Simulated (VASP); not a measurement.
All values below come from PBE GGA with D3 dispersion (zero damping), VASP's PBE PAW potentials (set 64) (plane waves; VASP).

VASP ran on this input.

### POSCAR
```
PbS
1
    0.0000000000     3.0422394553     3.0422394553
    3.0422394553     0.0000000000     3.0422394553
    3.0422394553     3.0422394553     0.0000000000
Pb S
1 1
Direct
  0.0000000000   0.0000000000   0.0000000000
  0.5000000000   0.5000000000   0.5000000000
```

**INCAR**
```
ALGO = Normal
EDIFF = 1E-7
ENCUT = 520
GGA = PE
ISIF = 2
ISMEAR = 0
IVDW = 11
LASPH = .True.
LCHARG = .False.
LMAXMIX = 4
LREAL = .False.
LWAVE = .False.
NELM = 100
PREC = Accurate
SIGMA = 0.05
SYSTEM = PbS
```

File KPOINTS:
```
Automatic mesh
0
Gamma
8 8 8
0 0 0
```

POTCAR, in this order: Pb_d S (PBE.64 set). Program: vasp_std.

The resulting files:

OUTCAR:
```
 ion  position               nearest neighbor table
   1  0.000  0.000  0.000-   2 3.04   2 3.04   2 3.04   2 3.04   2 3.04   2 3.04
   2  0.500  0.500  0.500-   1 3.04   1 3.04   1 3.04   1 3.04   1 3.04   1 3.04
  LATTYP: Found a face centered cubic cell.
 ALAT       =     6.0844789106
 Subroutine PRICEL returns:
 Original cell was already a primitive cell.
 Subroutine GETGRP returns: Found 48 space group operations
The static configuration has the point symmetry O_h .
The dynamic configuration has the point symmetry O_h .
 Subroutine INISYM returns: Found 48 space group operations
 Subroutine IBZKPT returns following result:
 Found     29 irreducible k-points:

 Following reciprocal coordinates:
            Coordinates               Weight
  0.000000  0.000000  0.000000      1.000000
  0.125000  0.000000  0.000000      8.000000
  0.250000  0.000000  0.000000      8.000000
  0.375000  0.000000  0.000000      8.000000
  0.500000  0.000000  0.000000      4.000000
  0.125000  0.125000  0.000000      6.000000
  0.250000  0.125000  0.000000     24.000000
  0.375000  0.125000  0.000000     24.000000
  0.500000  0.125000  0.000000     24.000000
 -0.375000  0.125000  0.000000     24.000000
 -0.250000  0.125000  0.000000     24.000000
 -0.125000  0.125000  0.000000     12.000000
  0.250000  0.250000  0.000000      6.000000
  0.375000  0.250000  0.000000     24.000000
  0.500000  0.250000  0.000000     24.000000
 -0.375000  0.250000  0.000000     24.000000
 -0.250000  0.250000  0.000000     12.000000
  0.375000  0.375000  0.000000      6.000000
  0.500000  0.375000  0.000000     24.000000
 -0.375000  0.375000  0.000000     12.000000
  0.500000  0.500000  0.000000      3.000000
  0.375000  0.250000  0.125000     24.000000
  0.500000  0.250000  0.125000     48.000000
 -0.375000  0.250000  0.125000     24.000000
  0.500000  0.375000  0.125000     24.000000
 -0.375000  0.375000  0.125000     48.000000
 -0.250000  0.375000  0.125000     24.000000
 -0.375000  0.500000  0.125000     12.000000
 -0.250000  0.500000  0.250000      6.000000
   k-points           NKPTS =     29   k-points in BZ     NKDIM =     29   number of bands    NBANDS=     14
   number of dos      NEDOS =    301   number of ions     NIONS =      2
   total plane-waves  NPLWV =  32768
   dimension x,y,z NGX =    32 NGY =   32 NGZ =   32
   dimension x,y,z NGXF=    64 NGYF=   64 NGZF=   64
   ions per type =               1   1
   PREC   = accura    normal or accurate (medium, high low for compatibility)
   ISTART =      0    job   : 0-new  1-cont  2-samecut
   ICHARG =      2    charge: 1-file 2-atom 10-const
   ISPIN  =      1    spin polarized calculation?
   LNONCOLLINEAR =      F non collinear calculations
   LSORBIT =      F    spin-orbit coupling
   INIWAV =      1    electr: 0-lowe 1-rand  2-diag
   ENCUT  =  520.0 eV  38.22 Ry    6.18 a.u.   8.00  8.00  8.00*2*pi/ulx,y,z
   NELM   =    100;   NELMIN=  2; NELMDL= -5     # of ELM steps
   EDIFF  = 0.1E-06   stopping-criterion for ELM
   LREAL  =      F    real-space projection
   NLSPLINE    = F    spline interpolate recip. space projectors
   LMAXMIX     =    4 max onsite mixed and CHGCAR
   VOSKOWN=      0    Vosko Wilk Nusair interpolation
   EDIFFG = 0.1E-05   stopping-criterion for IOM
   NSW    =      0    number of steps for IOM
   NBLOCK =      1;   KBLOCK =      1    inner block; outer block
   IBRION =     -1    ionic relax: 0-MD 1-quasi-New 2-CG
   NFREE  =      0    steps in history (QN), initial steepest desc. (CG)
   ISIF   =      2    stress and relaxation
   ISYM   =      2    0-nonsym 1-usesym 2-fastsym
   TEIN   =    0.0    initial temperature
   TEBEG  =    0.0;   TEEND  =   0.0 temperature during run
   SMASS  =  -3.00    Nose mass-parameter (am)
...
```

### OSZICAR
```
       N       E                     dE             d eps       ncg     rms          rms(c)
DAV:   1     0.158383624226E+03    0.15838E+03   -0.98934E+03   812   0.147E+03
DAV:   2     0.442501645678E+01   -0.15396E+03   -0.14998E+03   866   0.353E+02
DAV:   3    -0.892920164892E+01   -0.13354E+02   -0.13293E+02  1060   0.107E+02
DAV:   4    -0.929811511800E+01   -0.36891E+00   -0.36869E+00   906   0.208E+01
DAV:   5    -0.931288428837E+01   -0.14769E-01   -0.14769E-01  1182   0.413E+00    0.416E+00
DAV:   6    -0.875134562166E+01    0.56154E+00   -0.18109E+00  1182   0.977E+00    0.292E+00
DAV:   7    -0.875398952458E+01   -0.26439E-02   -0.15258E-01   820   0.218E+00    0.176E+00
DAV:   8    -0.875791022133E+01   -0.39207E-02   -0.18362E-02   902   0.167E+00    0.380E-01
DAV:   9    -0.875732455999E+01    0.58566E-03   -0.35998E-03  1206   0.569E-01    0.115E-01
DAV:  10    -0.875759893982E+01   -0.27438E-03   -0.43667E-04   878   0.134E-01    0.732E-02
DAV:  11    -0.875760194252E+01   -0.30027E-05   -0.52251E-05   980   0.893E-02    0.941E-03
DAV:  12    -0.875760333881E+01   -0.13963E-05   -0.38674E-06   968   0.212E-02    0.466E-03
DAV:  13    -0.875760330930E+01    0.29517E-07   -0.23178E-07   830   0.536E-03
   1 F= -.91481801E+01 E0= -.91481801E+01  d E =-.813622E-13
```

**OUTCAR**
```
------------------------ aborting loop because EDIFF is reached ----------------------------------------
 Edisp (eV)   -0.39058
  FORCE on cell =-STRESS in cart. coord.  units (eV):
  Direction    XX          YY          ZZ          XY          YZ          ZX
  --------------------------------------------------------------------------------------
  Total      -0.91650    -0.91650    -0.91650     0.00000     0.00000     0.00000
  in kB     -26.07538   -26.07538   -26.07538     0.00000     0.00000     0.00000
  external pressure =      -26.08 kB  Pullay stress =        0.00 kB
  volume of cell :       56.31
      direct lattice vectors                 reciprocal lattice vectors
     0.000000000  3.042239455  3.042239455    -0.164352612  0.164352612  0.164352612
     3.042239455  0.000000000  3.042239455     0.164352612 -0.164352612  0.164352612
     3.042239455  3.042239455  0.000000000     0.164352612  0.164352612 -0.164352612
  FREE ENERGIE OF THE ION-ELECTRON SYSTEM (eV)
  ---------------------------------------------------
  free  energy   TOTEN  =        -9.1481801221 eV

  energy  without entropy=       -9.1481801221  energy(sigma->0) =       -9.14818012
```
(Selected blocks of OUTCAR.)

The compound is PbS in the rock salt structure. This cell is one point of a volume scan, at 1.06 of the reference volume.
